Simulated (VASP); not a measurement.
# BeRu (P-6m2) in VASP: reference runs

Aim: a first look at BeRu with PBE, on the cell as given.

All numbers are computed with VASP 6.6.1; they aren't measurements. Logs are shortened: lines on timing, memory, paths and dates and some standing lists are left out, and cuts for length are marked.

**1. The structure**

The structure is hexagonal, space group P-6m2 (No. 187). The conventional cell has a = 2.499 Å, b = 2.499 Å, c = 3.796 Å, α = 90.00°, β = 90.00°, γ = 120.00°. Be (site symmetry -6m2) has 6 Ru at 2.38 Å and 6 Be at 2.50 Å as nearest neighbours. Ru (site symmetry -6m2) is surrounded by 6 Be at 2.38 Å and 6 Ru at 2.50 Å.

The cell was built by a generator and needn't be a form met in nature.

**2. Single point, PBE**

The input, INCAR:

```
PREC     = Accurate       # precision mode
ENCUT    = 520            # plane-wave cutoff, eV
EDIFF    = 1E-7           # SCF threshold, eV
ISMEAR   = -1             # smearing method
SIGMA    = 0.05           # smearing width, eV
LREAL    = F              # projectors in reciprocal space
LASPH    = T              # aspherical terms in the spheres
NELM     = 60             # most SCF steps
ALGO     = Normal         # electronic algorithm
ISIF     = 2              # what is computed and relaxed
LWAVE    = F              # write WAVECAR
LCHARG   = F              # write CHGCAR
GGA      = PE             # functional
NBANDS   = 15             # bands
```

The input, KPOINTS:

```
Automatic mesh
0
Gamma
  12 12 7
```

The input, POSCAR:

```
BeRu
1.0
    2.4993717800      0.0000000000      0.0000000000
   -1.2496858900      2.1645194500      0.0000000000
    0.0000000000      0.0000000000      3.7955181000
Be Ru
1 1
Direct
    0.0000000000      0.0000000000      0.5000000000
    0.6666666700      0.3333333300      0.0000000000
```

Potentials or basis: VASP PAW PBE potentials, release 64 (Be, Ru_pv).

Run with:

```
$ cat potpaw_PBE.64/Be/POTCAR potpaw_PBE.64/Ru_pv/POTCAR > POTCAR
$ mpirun -np 1 vasp_std > vasp.out
```

OUTCAR:

```text
PREC = Accurate
   ENCUT = 520
   EDIFF = 1E-7
   ISMEAR = -1
   LREAL = F
   LASPH = T
   NELM = 60
   ISIF = 2
   GGA = PE

 ion  position               nearest neighbor table
   1  0.000  0.000  0.500-   2 2.38   2 2.38   2 2.38   2 2.38   2 2.38   2 2.38
   2  0.667  0.333  0.000-   1 2.38   1 2.38   1 2.38   1 2.38   1 2.38   1 2.38

  LATTYP: Found a hexagonal cell.
 ALAT       =     2.4993717800
 C/A-ratio  =     1.5185888432

  Lattice vectors:

 A1 = (   2.4993717800,   0.0000000000,   0.0000000000)
 A2 = (  -1.2496858900,   2.1645194500,   0.0000000000)
 A3 = (   0.0000000000,   0.0000000000,   3.7955181000)

Analysis of symmetry for initial positions (statically):
=====================================================================
 Subroutine PRICEL returns:
 Original cell was already a primitive cell.

 Routine SETGRP: Setting up the symmetry group for a
 hexagonal supercell.

 Subroutine GETGRP returns: Found 12 space group operations
 (whereof 12 operations were pure point group operations)
 out of a pool of 24 trial point group operations.

The static configuration has the point symmetry D_3h.

Analysis of symmetry for dynamics (positions and initial velocities):
=====================================================================
 Subroutine PRICEL returns:
 Original cell was already a primitive cell.

 Routine SETGRP: Setting up the symmetry group for a
 hexagonal supercell.

 Subroutine GETGRP returns: Found 12 space group operations
 (whereof 12 operations were pure point group operations)
 out of a pool of 24 trial point group operations.

The dynamic configuration has the point symmetry D_3h.

 Subroutine INISYM returns: Found 12 space group operations
 (whereof 12 operations are pure point group operations),
 and found     1 'primitive' translations

----------------------------------------------------------------------------------------

                                     Primitive cell

  volume of cell :      20.5335

  direct lattice vectors                    reciprocal lattice vectors
     2.499371780  0.000000000  0.000000000     0.400100540  0.230998155  0.000000000
    -1.249685890  2.164519450  0.000000000     0.000000000  0.461996311  0.000000000
     0.000000000  0.000000000  3.795518100     0.000000000  0.000000000  0.263468642

  length of vectors
     2.499371780  2.499371776  3.795518100     0.461996310  0.461996311  0.263468642

  position of ions in fractional coordinates (direct lattice)
     0.000000000  0.000000000  0.500000000
     0.666666670  0.333333330  0.000000000

  ion indices of the primitive-cell ions
   primitive index   ion index
                 1           1
                 2           2

----------------------------------------------------------------------------------------

 KPOINTS: Automatic mesh

Automatic generation of k-mesh.
 Grid dimensions read from file:
 generate k-points for:   12   12    7

 Generating k-lattice:

  Cartesian coordinates                     Fractional coordinates (reciprocal lattice)
     0.033341712  0.019249846  0.000000000     0.083333333  0.000000000  0.000000000
     0.000000000  0.038499693  0.000000000     0.000000000  0.083333333  0.000000000
     0.000000000  0.000000000  0.037638377     0.000000000  0.000000000  0.142857143

  Length of vectors
     0.038499692  0.038499693  0.037638377

  Shift w.r.t. Gamma in fractional coordinates (k-lattice)
     0.000000000  0.000000000  0.000000000

 Subroutine IBZKPT returns following result:
 ===========================================

 Found     76 irreducible k-points:

 Following reciprocal coordinates:
            Coordinates               Weight
  0.000000  0.000000  0.000000      1.000000
  0.083333  0.000000  0.000000      6.000000
  0.166667  0.000000  0.000000      6.000000
  0.250000  0.000000  0.000000      6.000000
  0.333333  0.000000  0.000000      6.000000
  0.416667  0.000000  0.000000      6.000000
[... 16 lines left out ...]
  0.250000  0.000000  0.142857     12.000000
  0.333333  0.000000  0.142857     12.000000
 [... further k-points ...]
   k-points           NKPTS =     76   k-points in BZ     NKDIM =     76   number of bands    NBANDS=     15
   number of dos      NEDOS =    301   number of ions     NIONS =      2
   total plane-waves  NPLWV =  11200
   dimension x,y,z NGX =    20 NGY =   20 NGZ =   28
   dimension x,y,z NGXF=    40 NGYF=   40 NGZF=   56
   ions per type =               1   1
   NGX,Y,Z   is equivalent  to a cutoff of  13.30, 13.30, 12.26 a.u.
   NGXF,Y,Z  is equivalent  to a cutoff of  26.61, 26.61, 24.53 a.u.
 SYSTEM =  unknown system
   PREC   = accura    normal or accurate (medium, high low for compatibility)
   ISTART =      0    job   : 0-new  1-cont  2-samecut
   ICHARG =      2    charge: 1-file 2-atom 10-const
   ISPIN  =      1    spin polarized calculation?
   LNONCOLLINEAR =      F non collinear calculations
   LSORBIT =      F    spin-orbit coupling
   LASPH  =      T    aspherical Exc in radial PAW
   ENCUT  =  520.0 eV  38.22 Ry    6.18 a.u.   4.65  4.65  7.06*2*pi/ulx,y,z
   NELM   =     60;   NELMIN=  2; NELMDL= -5     # of ELM steps
   EDIFF  = 0.1E-06   stopping-criterion for ELM
   LREAL  =      F    real-space projection
   EDIFFG = 0.1E-05   stopping-criterion for IOM
   NSW    =      0    number of steps for IOM
   IBRION =     -1    ionic relax: 0-MD 1-quasi-New 2-CG
   NFREE  =      0    steps in history (QN), initial steepest desc. (CG)
   ISIF   =      2    stress and relaxation
   ISYM   =      2    0-nonsym 1-usesym 2-fastsym
   POTIM  = 0.5000    time-step for ionic-motion
   TEBEG  =    0.0;   TEEND  =   0.0 temperature during run
   PSTRESS=    0.0 pullay stress
   NELECT =      16.0000    total number of electrons
   NUPDOWN=      -1.0000    fix difference up-down
   EMIN   =  10.00;   EMAX   =-10.00  energy-range for DOS
   EFERMI =   0.00;   METHOD = LEGACY
   ISMEAR =    -1;   SIGMA  =   0.05  broadening in eV -4-tet -1-fermi 0-gaus
   EFERMI_NEDOS =   21; number of points for ismear=-14 and -15
   IALGO  =     38    algorithm
   IMIX   =      4    mixing-type and parameters
     AMIX     =   0.40;   BMIX     =  1.00
     AMIX_MAG =   1.60;   BMIX_MAG =  1.00
  volume/ion in A,a.u.               =      10.27        69.28
  Fermi-wavevector in a.u.,A,eV,Ry     =   1.506470  2.846815 30.877748  2.269450
  Thomas-Fermi vector in A             =   2.617183
   LORBIT       =      0    0 simple, 1 ext, 2 COOP (PROOUT), +10 PAW based schemes
   GGA     = PE    functional components
   LHFCALC =     F    Hartree Fock is set to
   AEXX    =    0.0000 exact exchange contribution
   IVDW    =     0    specifies the selected vdW correction
   LEPSILON=     F    determine dielectric tensor
   LRPA    =     F    only Hartree local field effects (RPA)
 non-spin polarized calculation
  energy-cutoff  :      520.00
  volume of cell :       20.53
 maximum number of plane-waves:       567
 NGX is ok and might be reduce to    20
   NGX =  9   NGY =  9   NGZ = 15

 number of electron      16.0000003 magnetization

 Free energy of the ion-electron system (eV)
  ---------------------------------------------------
  ext. energy  EPLUGINS =         0.00000000
  ---------------------------------------------------
  free energy    TOTEN  =       -12.65633060 eV

  energy without entropy =      -12.64109797  energy(sigma->0) =      -12.64871429

 E-fermi :  11.0348     XC(G=0): -12.9907

 val. band max:       11.0157428198   @ k =   0.2500   0.0000   0.2857
 cond. band min:      11.0392938950   @ k =   0.2500   0.0000   0.4286
 fundamental gap:      0.0235510752
 Fermi energy:        11.0347689159

 k-point     1 :       0.0000    0.0000    0.0000
  band No.  band energies     occupation
      1     -31.7400      2.00000
      2     -30.9700      2.00000
      3     -30.9700      2.00000
      4       1.7860      2.00000
      5       5.4300      2.00000
      6       8.7071      2.00000
      7       8.7071      2.00000
      8      10.4306      1.99999
      9      12.0266      0.00000
     10      12.0266      0.00000
     11      20.1328      0.00000
     12      21.9518      0.00000
     13      25.1943      0.00000
     14      25.1943      0.00000
     15      27.3131      0.00000

 k-point     2 :       0.0833    0.0000    0.0000
  band No.  band energies     occupation
      1     -31.7230      2.00000
      2     -31.0814      2.00000
      3     -30.9951      2.00000
      4       2.0085      2.00000
      5       5.6809      2.00000
      6       8.4656      2.00000
      7       8.9831      2.00000
      8       9.5783      2.00000
      9      11.9409      0.00000
     10      12.9497      0.00000
     11      20.1015      0.00000
     12      21.9518      0.00000
     13      24.3360      0.00000
     14      24.6202      0.00000
     15      27.9857      0.00000

 k-point     3 :       0.1667    0.0000    0.0000
  band No.  band energies     occupation
      1     -31.6764      2.00000
      2     -31.3800      2.00000
      3     -31.0632      2.00000
      4       2.6196      2.00000
      5       6.2442      2.00000
      6       8.0698      2.00000
      7       8.3574      2.00000
      8       9.7800      2.00000
      9      11.7138      0.00000
     10      14.3865      0.00000
     11      19.8533      0.00000
     12      21.9512      0.00000
     13      22.5041      0.00000
     14      23.4195      0.00000
     15      29.3179      0.00000

 k-point     4 :       0.2500    0.0000    0.0000
  band No.  band energies     occupation
      1     -31.7758      2.00000
      2     -31.6122      2.00000
      3     -31.1550      2.00000
      4       3.4836      2.00000
      5       6.2302      2.00000
      6       7.2776      2.00000
      7       8.6056      2.00000
      8      10.9979      1.35295
      9      11.4182      0.00093
     10      15.8256      0.00000
     11      18.6814      0.00000
     12      21.3577      0.00000
     13      21.9525      0.00000
     14      22.1867      0.00000
     15      27.8567      0.00000
[... 307 lines left out ...]
 k-point    22 :       0.1667    0.0000    0.1429
  band No.  band energies     occupation
      1     -31.6792      2.00000
      2     -31.3799      2.00000
      3     -31.0631      2.00000
      4       2.8490      2.00000
      5       6.1814      2.00000
      6       8.0571      2.00000
      7       8.3245      2.00000
      8       9.7900      2.00000
      9      11.6612      0.00001
     10      13.5732      0.00000
     11      20.6563      0.00000
     12      21.9514      0.00000
     13      22.8039      0.00000
     14      23.5754      0.00000
     15      29.1465      0.00000

 k-point    23 :       0.2500    0.0000    0.1429
  band No.  band energies     occupation
      1     -31.7757      2.00000
      2     -31.6150      2.00000
      3     -31.1549      2.00000
      4       3.6713      2.00000
      5       6.1537      2.00000
      6       7.3682      2.00000
      7       8.6307      2.00000
      8      11.0027      1.31053
      9      11.3553      0.00329
     10      14.5576      0.00000
     11      19.3443      0.00000
     12      21.9494      0.00000
     13      22.1465      0.00000
     14      22.4427      0.00000
     15      27.7631      0.00000

 k-point    24 :       0.3333    0.0000    0.1429
  band No.  band energies     occupation
      1     -32.1585      2.00000
      2     -31.5501      2.00000
      3     -31.2456      2.00000
      4       4.4449      2.00000
      5       5.7190      2.00000
      6       6.7389      2.00000
      7       9.8637      2.00000
      8      11.0505      0.84389
      9      12.4498      0.00000
     10      15.2182      0.00000
     11      18.0533      0.00000
     12      21.4780      0.00000
     13      21.9426      0.00000
     14      21.9963      0.00000
     15      26.4796      0.00000

 [... further k-points ...]

------------------------ aborting loop because EDIFF is reached ----------------------------------------

  FORCE on cell =-STRESS in cart. coord.  units (eV):
  Direction    XX          YY          ZZ          XY          YZ          ZX
  --------------------------------------------------------------------------------------
  -------------------------------------------------------------------------------------
  Total        6.4682766      6.4682766      1.2301952     -0.0000000     -0.0000000     -0.0000000
  in kB      504.7028372    504.7028348     95.9889376     -0.0000000     -0.0000000     -0.0000000
  external PRESSURE =     368.4648699 kB  Pullay stress =       0.0000000 kB

 VOLUME and BASIS-vectors are now :
 -----------------------------------------------------------------------------
  energy-cutoff  :      520.00
  volume of cell :       20.53
      direct lattice vectors                 reciprocal lattice vectors
     2.499371780  0.000000000  0.000000000     0.400100540  0.230998155  0.000000000
    -1.249685890  2.164519450  0.000000000     0.000000000  0.461996311  0.000000000
     0.000000000  0.000000000  3.795518100     0.000000000  0.000000000  0.263468642

 POSITION                                       TOTAL-FORCE (eV/Angst)
 -----------------------------------------------------------------------------------
      0.00000      0.00000      1.89776         0.000000     -0.000000      0.000000
      1.24969      0.72151      0.00000        -0.000000      0.000000      0.000000
 -----------------------------------------------------------------------------------
    total drift:                               -0.000010      0.000006      0.000000

  FREE ENERGIE OF THE ION-ELECTRON SYSTEM (eV)
  ---------------------------------------------------
  free  energy   TOTEN  =       -12.6563306029 eV

  energy  without entropy=      -12.6410979710  energy(sigma->0) =      -12.64871429
```

It took 20 s on 1 thread of Intel Xeon Platinum 8259CL at 2.50GHz (Skylake/Cascade Lake), shared host; peak memory 0.15 GiB.

Results:

| Item | Value |
| --- | --- |
| Free energy | -12.6563 eV |
| Pressure | 36.8 GPa |
| Band gap on the k mesh | none (metal or under the smearing width) |

Levels at points of the mesh, in eV from the Fermi level:
```
           k point  band 6  band 7  band 8  band 9  band 10  band 11
(0.00, 0.00, 0.00)   -2.33   -2.33   -0.60    0.99     0.99     9.10
(0.50, 0.00, 0.00)   -4.31   -0.91   -0.16    3.25     5.47     7.38
```

Caveat: the pressure on the cell as given is tens of GPa.
